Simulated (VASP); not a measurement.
Output of a VASP run:

**OUTCAR**
```
 ion  position               nearest neighbor table
   1  0.250  0.250  0.353-   2 2.79   3 2.79   3 2.79   2 2.79   7 2.79   8 2.79   5 2.79   6 2.79
  LATTYP: Found a simple tetragonal cell.
 ALAT       =     5.5764177466
 C/A-ratio  =     3.6055173231
 Subroutine PRICEL returns:
 Original cell was already a primitive cell.
 Subroutine GETGRP returns: Found  8 space group operations
The static configuration has the point symmetry C_4v.
The dynamic configuration has the point symmetry C_4v.
 Subroutine INISYM returns: Found  8 space group operations
 Subroutine IBZKPT returns following result:
 Found      6 irreducible k-points:

 Following reciprocal coordinates:
            Coordinates               Weight
  0.000000  0.000000  0.000000      1.000000
  0.200000  0.000000  0.000000      4.000000
  0.400000  0.000000  0.000000      4.000000
  0.200000  0.200000  0.000000      4.000000
  0.400000  0.200000  0.000000      8.000000
  0.400000  0.400000  0.000000      4.000000
   k-points           NKPTS =      6   k-points in BZ     NKDIM =      6   number of bands    NBANDS=     96
   number of dos      NEDOS =    301   number of ions     NIONS =     17
   total plane-waves  NPLWV =  76832
   dimension x,y,z NGX =    28 NGY =   28 NGZ =   98
   dimension x,y,z NGXF=    56 NGYF=   56 NGZF=  196
   ions per type =              16   1
   PREC   = normal    normal or accurate (medium, high low for compatibility)
   ISTART =      0    job   : 0-new  1-cont  2-samecut
   ICHARG =      2    charge: 1-file 2-atom 10-const
   ISPIN  =      1    spin polarized calculation?
   LNONCOLLINEAR =      F non collinear calculations
   LSORBIT =      F    spin-orbit coupling
   INIWAV =      1    electr: 0-lowe 1-rand  2-diag
   ENCUT  =  400.0 eV  29.40 Ry    5.42 a.u.   9.09  9.09 32.79*2*pi/ulx,y,z
   NELM   =    100;   NELMIN=  4; NELMDL= -5     # of ELM steps
   EDIFF  = 0.1E-04   stopping-criterion for ELM
   LREAL  =      F    real-space projection
   NLSPLINE    = F    spline interpolate recip. space projectors
   LMAXMIX     =    4 max onsite mixed and CHGCAR
   VOSKOWN=      0    Vosko Wilk Nusair interpolation
   EDIFFG = -.3E-01   stopping-criterion for IOM
   NSW    =     50    number of steps for IOM
   NBLOCK =      1;   KBLOCK =     50    inner block; outer block
   IBRION =      2    ionic relax: 0-MD 1-quasi-New 2-CG
   NFREE  =      1    steps in history (QN), initial steepest desc. (CG)
   ISIF   =      2    stress and relaxation
   ISYM   =      2    0-nonsym 1-usesym 2-fastsym
   TEIN   =    0.0    initial temperature
   TEBEG  =    0.0;   TEEND  =   0.0 temperature during run
   SMASS  =  -3.00    Nose mass-parameter (am)
   PSTRESS=    0.0 pullay stress
   NELECT =     161.0000    total number of electrons
   EFERMI =   0.00;   METHOD = LEGACY
   ISMEAR =     1;   SIGMA  =   0.10  broadening in eV -4-tet -1-fermi 0-gaus
   IALGO  =     38    algorithm
   LDIAG  =      T    sub-space diagonalisation (order eigenvalues)
   IMIX   =      4    mixing-type and parameters
     AMIX     =   0.40;   BMIX     =  1.00
     AMIX_MAG =   1.60;   BMIX_MAG =  1.00
     AMIN     =   0.10
   GGA     = PE    functional components
   VOSKOWN =     0    Vosko Wilk Nusair interpolation
   LHFCALC =     F    Hartree Fock is set to
   LHFONE  =     F    Hartree Fock one center treatment
   AEXX    =    0.0000 exact exchange contribution
   IVDW    =     0    specifies the selected vdW correction
   LEPSILON=     F    determine dielectric tensor
   LRPA    =     F    only Hartree local field effects (RPA)
  energy-cutoff  :      400.00
  volume of cell :      625.22
      direct lattice vectors                 reciprocal lattice vectors
     5.576417747  0.000000000  0.000000000     0.179326594  0.000000000  0.000000000
     0.000000000  5.576417747  0.000000000     0.000000000  0.179326594  0.000000000
     0.000000000  0.000000000 20.105870786     0.000000000  0.000000000  0.049736717
 k-point     1 :   0.0000 0.0000 0.0000  plane waves:   11333
 k-point     2 :   0.2000 0.0000 0.0000  plane waves:   11294
 k-point     3 :   0.4000 0.0000 0.0000  plane waves:   11352
 k-point     4 :   0.2000 0.2000 0.0000  plane waves:   11351
...
```

File OSZICAR:
```
...
DAV:   2    -0.809341659481E+02   -0.42524E-02   -0.25561E-02  1248   0.722E-01    0.533E-01
DAV:   3    -0.809337047193E+02    0.46123E-03   -0.16089E-02  1240   0.750E-01    0.510E-01
DAV:   4    -0.809318590668E+02    0.18457E-02   -0.55615E-03  1288   0.440E-01    0.170E-01
DAV:   5    -0.809316809247E+02    0.17814E-03   -0.35883E-04  1296   0.128E-01    0.730E-02
DAV:   6    -0.809317928600E+02   -0.11194E-03   -0.52531E-04  1216   0.132E-01    0.121E-01
DAV:   7    -0.809316965959E+02    0.96264E-04   -0.45012E-04  1184   0.126E-01    0.356E-02
DAV:   8    -0.809317003063E+02   -0.37104E-05   -0.52455E-05  1048   0.476E-02
   8 F= -.80931700E+02 E0= -.80919224E+02  d E =-.100579E-01
       N       E                     dE             d eps       ncg     rms          rms(c)
DAV:   1    -0.809311065275E+02    0.59007E-03   -0.16276E+00  1152   0.366E+00    0.222E-01
DAV:   2    -0.809469722736E+02   -0.15866E-01   -0.47961E-02  1232   0.118E+00    0.128E+00
DAV:   3    -0.809331761604E+02    0.13796E-01   -0.30105E-02  1240   0.111E+00    0.240E-01
DAV:   4    -0.809332365904E+02   -0.60430E-04   -0.44526E-03  1256   0.366E-01    0.218E-01
DAV:   5    -0.809329028993E+02    0.33369E-03   -0.49994E-04  1296   0.180E-01    0.765E-02
DAV:   6    -0.809330433831E+02   -0.14048E-03   -0.47103E-04  1256   0.166E-01    0.128E-01
DAV:   7    -0.809328961408E+02    0.14724E-03   -0.27566E-04  1272   0.148E-01    0.434E-02
DAV:   8    -0.809328842135E+02    0.11927E-04   -0.56740E-05  1200   0.571E-02    0.218E-02
DAV:   9    -0.809328821191E+02    0.20945E-05   -0.18730E-05   664   0.273E-02
   9 F= -.80932882E+02 E0= -.80920400E+02  d E =-.118181E-02
       N       E                     dE             d eps       ncg     rms          rms(c)
DAV:   1    -0.809329992604E+02   -0.11505E-03   -0.15541E-01  1152   0.113E+00    0.663E-02
DAV:   2    -0.809346475456E+02   -0.16483E-02   -0.46445E-03  1224   0.372E-01    0.422E-01
DAV:   3    -0.809331482618E+02    0.14993E-02   -0.32820E-03  1248   0.344E-01    0.596E-02
DAV:   4    -0.809331896739E+02   -0.41412E-04   -0.26360E-04  1256   0.949E-02    0.655E-02
DAV:   5    -0.809331589791E+02    0.30695E-04   -0.64094E-05  1088   0.567E-02    0.221E-02
DAV:   6    -0.809331729761E+02   -0.13997E-04   -0.56258E-05  1096   0.486E-02    0.402E-02
DAV:   7    -0.809331597214E+02    0.13255E-04   -0.37190E-05   744   0.438E-02    0.160E-02
DAV:   8    -0.809331590074E+02    0.71396E-06   -0.70072E-06   664   0.177E-02
  10 F= -.80933159E+02 E0= -.80920675E+02  d E =-.145870E-02
       N       E                     dE             d eps       ncg     rms          rms(c)
DAV:   1    -0.809320383004E+02    0.11214E-02   -0.19310E+00  1152   0.392E+00    0.188E-01
DAV:   2    -0.809481870467E+02   -0.16149E-01   -0.54678E-02  1248   0.117E+00    0.132E+00
DAV:   3    -0.809342113555E+02    0.13976E-01   -0.28104E-02  1240   0.107E+00    0.171E-01
DAV:   4    -0.809344293405E+02   -0.21799E-03   -0.27062E-03  1208   0.274E-01    0.178E-01
DAV:   5    -0.809342448746E+02    0.18447E-03   -0.47849E-04  1256   0.153E-01    0.790E-02
DAV:   6    -0.809343617760E+02   -0.11690E-03   -0.59596E-04  1240   0.146E-01    0.123E-01
DAV:   7    -0.809342884948E+02    0.73281E-04   -0.52365E-04  1240   0.142E-01    0.490E-02
DAV:   8    -0.809342759836E+02    0.12511E-04   -0.82685E-05  1208   0.705E-02    0.261E-02
DAV:   9    -0.809342706290E+02    0.53546E-05   -0.16411E-05   680   0.325E-02
  11 F= -.80934271E+02 E0= -.80921745E+02  d E =-.111162E-02
```

OUTCAR:
```
------------------------ aborting loop because EDIFF is reached ----------------------------------------
  FORCE on cell =-STRESS in cart. coord.  units (eV):
  Direction    XX          YY          ZZ          XY          YZ          ZX
  --------------------------------------------------------------------------------------
  Total       -8.8974227     -8.8974227     -0.8817478      0.0000000      0.0000000      0.0000000
  in kB      -22.8003397    -22.8003397     -2.2595475      0.0000000      0.0000000      0.0000000
  external PRESSURE =     -15.9534089 kB  Pullay stress =       0.0000000 kB
  volume of cell :      625.22
      direct lattice vectors                 reciprocal lattice vectors
     5.576417747  0.000000000  0.000000000     0.179326594  0.000000000  0.000000000
     0.000000000  5.576417747  0.000000000     0.000000000  0.179326594  0.000000000
     0.000000000  0.000000000 20.105870786     0.000000000  0.000000000  0.049736717
 POSITION                                       TOTAL-FORCE (eV/Angst)
 -----------------------------------------------------------------------------------
      1.38706      1.38706      7.13793         0.009310      0.009310     -0.002935
      4.18935      1.38706      7.13793        -0.009310      0.009310     -0.002935
      1.38706      4.18935      7.13793         0.009310     -0.009310     -0.002935
      4.18935      4.18935      7.13793        -0.009310     -0.009310     -0.002935
      5.57642      0.00000      9.10341         0.000000     -0.000000     -0.025645
      2.78821      0.00000      9.08544         0.000000     -0.000000      0.005275
      5.57642      2.78821      9.08544        -0.000000     -0.000000      0.005275
      2.78821      2.78821      9.04271        -0.000000     -0.000000     -0.001322
      1.39838      1.39838     11.03678         0.009316      0.009316      0.013057
      4.17803      1.39838     11.03678        -0.009316      0.009316      0.013057
      1.39838      4.17803     11.03678         0.009316     -0.009316      0.013057
      4.17803      4.17803     11.03678        -0.009316     -0.009316      0.013057
      5.57642      0.00000     13.01894        -0.000000     -0.000000     -0.008038
      2.78821      0.00000     12.99399         0.000000     -0.000000      0.003534
      5.57642      2.78821     12.99399        -0.000000     -0.000000      0.003534
      2.78821      2.78821     12.99027         0.000000     -0.000000     -0.000768
      5.57642      0.00000     14.56744         0.000000     -0.000000     -0.022333
 -----------------------------------------------------------------------------------
    total drift:                                0.000000      0.000000     -0.016760
  FREE ENERGIE OF THE ION-ELECTRON SYSTEM (eV)
  ---------------------------------------------------
  free  energy   TOTEN  =       -80.9342706290 eV

  energy  without entropy=      -80.8966937871  energy(sigma->0) =      -80.92174502

 reached required accuracy - stopping structural energy minimisation
```
(Selected blocks of OUTCAR.)

File POSCAR:
```
Pd16H
1
    5.5764177466     0.0000000000     0.0000000000
    0.0000000000     5.5764177466     0.0000000000
    0.0000000000     0.0000000000    20.1058707861
Pd H
16 1
Direct
  0.2500000000   0.2500000000   0.3529120000
  0.7500000000   0.2500000000   0.3529120000
  0.2500000000   0.7500000000   0.3529120000
  0.7500000000   0.7500000000   0.3529120000
  0.0000000000   0.0000000000   0.4509710000
  0.5000000000   0.0000000000   0.4509710000
  0.0000000000   0.5000000000   0.4509710000
  0.5000000000   0.5000000000   0.4509710000
  0.2500000000   0.2500000000   0.5490290000
  0.7500000000   0.2500000000   0.5490290000
  0.2500000000   0.7500000000   0.5490290000
  0.7500000000   0.7500000000   0.5490290000
  0.0000000000   0.0000000000   0.6470880000
  0.5000000000   0.0000000000   0.6470880000
  0.0000000000   0.5000000000   0.6470880000
  0.5000000000   0.5000000000   0.6470880000
  0.0000000000   0.0000000000   0.7327960000
```

### Question
Write an INCAR and KPOINTS that could have produced this output.

### Answer
One answer among several that fit: the input of the run itself, PBE GGA, plane waves, VASP's PBE PAW potentials (set 64).

**INCAR**
```
! general
SYSTEM  = Pd16H
PREC    = Normal
ENCUT   = 400
LREAL   = .FALSE.
LASPH   = .TRUE.

! electronic loop
EDIFF   = 1E-5
NELM    = 100
NELMIN  = 4
ALGO    = Normal
LMAXMIX = 4

! smearing
ISMEAR  = 1
SIGMA   = 0.1

! functional
GGA     = PE

! ions
IBRION  = 2
NSW     = 50
ISIF    = 2
EDIFFG  = -0.03

! output
LWAVE   = .TRUE.
LCHARG  = .FALSE.

! other
LDIPOL  = .TRUE.
IDIPOL  = 3
DIPOL   = 0.5 0.5 0.5
```

### KPOINTS
```
Automatic mesh
0
Gamma
5 5 1
0 0 0
```

POTCAR, in this order: Pd H (PBE.64 set). Program: vasp_std.

The cell is a thin slab with vacuum, built from Pd (fcc): (100) face, H adsorbed.
